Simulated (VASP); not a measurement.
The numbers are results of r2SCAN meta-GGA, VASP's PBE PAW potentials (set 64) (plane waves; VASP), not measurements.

A VASP calculation is set up with these files.

POSCAR:
```
HfO2(110) slab
1
    3.5596648411     0.0000000000     0.0000000000
    0.0000000000     5.0341269242     0.0000000000
    0.0000000000     0.0000000000    25.5435435186
Hf O
6 12
Direct
  0.0000000000   0.0000000000   0.3258040000
  0.5000000000   0.5000000000   0.3954820000
  0.0000000000   0.0000000000   0.4651610000
  0.5000000000   0.5000000000   0.5348390000
  0.0000000000   0.0000000000   0.6045180000
  0.5000000000   0.5000000000   0.6741960000
  0.5000000000   0.2500000000   0.3258040000
  0.0000000000   0.2500000000   0.3954820000
  0.0000000000   0.7500000000   0.3954820000
  0.5000000000   0.7500000000   0.3258040000
  0.5000000000   0.2500000000   0.4651610000
  0.0000000000   0.2500000000   0.5348390000
  0.0000000000   0.7500000000   0.5348390000
  0.5000000000   0.7500000000   0.4651610000
  0.5000000000   0.2500000000   0.6045180000
  0.0000000000   0.2500000000   0.6741960000
  0.0000000000   0.7500000000   0.6741960000
  0.5000000000   0.7500000000   0.6045180000
```

INCAR:
```
# general
SYSTEM   =  HfO2(110) slab
PREC     =  Normal
ENCUT    =  450
LREAL    =  Auto
LASPH    =  T

# electronic loop
EDIFF    =  1E-6
NELM     =  100
NELMIN   =  4
ALGO     =  Normal
LMAXMIX  =  6
LMIXTAU  =  T

# smearing
ISMEAR   =  0
SIGMA    =  0.05

# functional
METAGGA  =  R2SCAN

# output
LWAVE    =  F
LCHARG   =  F
LORBIT   =  11
LVHAR    =  T

# other
LDIPOL   =  T
IDIPOL   =  3
DIPOL    =  0.5 0.5 0.5
```

**KPOINTS**
```
Automatic
0
gamma
  6 4 1
```

POTCAR, in this order: Hf_pv O (PBE.64 set). Program: vasp_std. Read from the step before: WAVECAR.

Output of the run:

### OSZICAR
```
       N       E                     dE             d eps       ncg     rms          rms(c)
DAV:   1    -0.406088056173E+03   -0.40609E+03   -0.23539E-02  2289   0.612E-01    0.359E-01
DAV:   2    -0.406085202299E+03    0.28539E-02   -0.59527E-03  2034   0.268E-01    0.110E-01
DAV:   3    -0.406087104332E+03   -0.19020E-02   -0.13481E-03  1980   0.164E-01    0.533E-02
DAV:   4    -0.406086863822E+03    0.24051E-03   -0.54602E-04  1910   0.115E-01    0.253E-02
DAV:   5    -0.406087098806E+03   -0.23498E-03   -0.26326E-04  1910   0.820E-02    0.274E-02
DAV:   6    -0.406086855163E+03    0.24364E-03   -0.98369E-05  1884   0.539E-02    0.189E-02
DAV:   7    -0.406087286412E+03   -0.43125E-03   -0.12909E-04  1828   0.532E-02    0.708E-03
DAV:   8    -0.406086983344E+03    0.30307E-03   -0.41938E-05  1824   0.364E-02    0.499E-03
DAV:   9    -0.406087171960E+03   -0.18862E-03   -0.31006E-05  1760   0.284E-02    0.761E-03
DAV:  10    -0.406087048252E+03    0.12371E-03   -0.13424E-05  1676   0.213E-02    0.450E-03
DAV:  11    -0.406087026141E+03    0.22111E-04   -0.88062E-06  1865   0.154E-02    0.160E-03
DAV:  12    -0.406087131710E+03   -0.10557E-03   -0.92073E-06  1759   0.173E-02    0.242E-03
DAV:  13    -0.406087100141E+03    0.31569E-04   -0.44593E-06  1548   0.128E-02    0.157E-03
DAV:  14    -0.406087167648E+03   -0.67507E-04   -0.56962E-06  1736   0.151E-02    0.793E-04
DAV:  15    -0.406087071773E+03    0.95874E-04   -0.31257E-06  1634   0.117E-02    0.636E-04
DAV:  16    -0.406087105465E+03   -0.33691E-04   -0.14811E-06  1417   0.702E-03    0.423E-04
DAV:  17    -0.406087094132E+03    0.11332E-04   -0.16876E-06  1366   0.769E-03    0.265E-04
DAV:  18    -0.406087070986E+03    0.23147E-04   -0.19461E-06  1382   0.814E-03    0.213E-04
DAV:  19    -0.406087065424E+03    0.55613E-05   -0.92079E-07  1387   0.553E-03    0.193E-04
DAV:  20    -0.406087054972E+03    0.10452E-04   -0.11028E-06  1328   0.614E-03    0.144E-04
DAV:  21    -0.406087086899E+03   -0.31928E-04   -0.10688E-06  1348   0.664E-03    0.148E-04
DAV:  22    -0.406087114555E+03   -0.27656E-04   -0.61973E-07  1262   0.508E-03    0.173E-04
DAV:  23    -0.406087097010E+03    0.17545E-04   -0.27725E-07  1214   0.320E-03    0.137E-04
DAV:  24    -0.406087100408E+03   -0.33976E-05   -0.18865E-07  1184   0.269E-03    0.139E-04
DAV:  25    -0.406087099525E+03    0.88235E-06   -0.18826E-07  1184   0.279E-03
   1 F= -.40608710E+03 E0= -.40608710E+03  d E =-.567769E-11
```

**OUTCAR**
```
------------------------ aborting loop because EDIFF is reached ----------------------------------------
  FORCE on cell =-STRESS in cart. coord.  units (eV):
  Direction    XX          YY          ZZ          XY          YZ          ZX
  --------------------------------------------------------------------------------------
  Total      -21.9261950     -3.9108388     -9.4332473      0.0000000      0.0000000      0.0000000
  in kB      -76.7466522    -13.6888221    -33.0185035      0.0000000      0.0000000      0.0000000
  external PRESSURE =     -41.1513259 kB  Pullay stress =       0.0000000 kB
  volume of cell :      457.74
      direct lattice vectors                 reciprocal lattice vectors
     3.559664841  0.000000000  0.000000000     0.280925324  0.000000000  0.000000000
     0.000000000  5.034126924  0.000000000     0.000000000  0.198644177  0.000000000
     0.000000000  0.000000000 25.543543519     0.000000000  0.000000000  0.039148836
 POSITION                                       TOTAL-FORCE (eV/Angst)
 -----------------------------------------------------------------------------------
      0.00000      0.00000      8.32219        -0.000000      0.000000      4.623085
      1.77983      2.51706     10.10201        -0.000000      0.000000     -1.770774
      0.00000      0.00000     11.88186        -0.000000      0.000000      0.090018
      1.77983      2.51706     13.66168        -0.000000      0.000000     -0.090018
      0.00000      0.00000     15.44153        -0.000000      0.000000      1.770774
      1.77983      2.51706     17.22135        -0.000000      0.000000     -4.623085
      1.77983      1.25853      8.32219        -0.000000     -1.214835     -1.120462
      0.00000      1.25853     10.10201        -0.000000     -0.496073     -0.411526
      0.00000      3.77560     10.10201        -0.000000      0.496073     -0.411526
      1.77983      3.77560      8.32219        -0.000000      1.214835     -1.120462
      1.77983      1.25853     11.88186         0.000000     -0.023972      0.065587
      0.00000      1.25853     13.66168        -0.000000      0.023972     -0.065587
      0.00000      3.77560     13.66168        -0.000000     -0.023972     -0.065587
      1.77983      3.77560     11.88186        -0.000000      0.023972      0.065587
      1.77983      1.25853     15.44153        -0.000000      0.496073      0.411526
      0.00000      1.25853     17.22135        -0.000000      1.214835      1.120462
      0.00000      3.77560     17.22135        -0.000000     -1.214835      1.120462
      1.77983      3.77560     15.44153        -0.000000     -0.496073      0.411526
 -----------------------------------------------------------------------------------
    total drift:                                0.000000      0.000000      0.000000
  FREE ENERGIE OF THE ION-ELECTRON SYSTEM (eV)
  ---------------------------------------------------
  free  energy   TOTEN  =      -406.0870995252 eV

  energy  without entropy=     -406.0870995252  energy(sigma->0) =     -406.08709953

 total charge

# of ion       s       p       d       tot
------------------------------------------
    1        0.290   6.456   1.312   8.058
    2        0.300   6.588   1.344   8.233
    3        0.302   6.595   1.351   8.248
    4        0.302   6.595   1.351   8.248
    5        0.300   6.588   1.344   8.233
    6        0.290   6.456   1.312   8.058
    7        1.575   3.501   0.000   5.077
    8        1.578   3.584   0.000   5.162
    9        1.578   3.584   0.000   5.162
   10        1.575   3.501   0.000   5.077
   11        1.577   3.597   0.000   5.174
   12        1.577   3.597   0.000   5.174
   13        1.577   3.597   0.000   5.174
   14        1.577   3.597   0.000   5.174
   15        1.578   3.584   0.000   5.162
   16        1.575   3.501   0.000   5.077
   17        1.575   3.501   0.000   5.077
   18        1.578   3.584   0.000   5.162
--------------------------------------------------
tot         20.706  82.006   8.015 110.727
```
(Selected blocks of OUTCAR.)

This is a single-point run: the electronic loop converged, but the atoms were held at their bulk-cut positions, so large forces remain on the surface layers.  At this cut-off the stress carries a Pulay error, which pulls relaxed volumes low.

The cell is a thin slab with vacuum, built from HfO2 (fluorite, the high-temperature cubic form, which is unstable at 0 K; the monoclinic form is the stable one): (110) face.
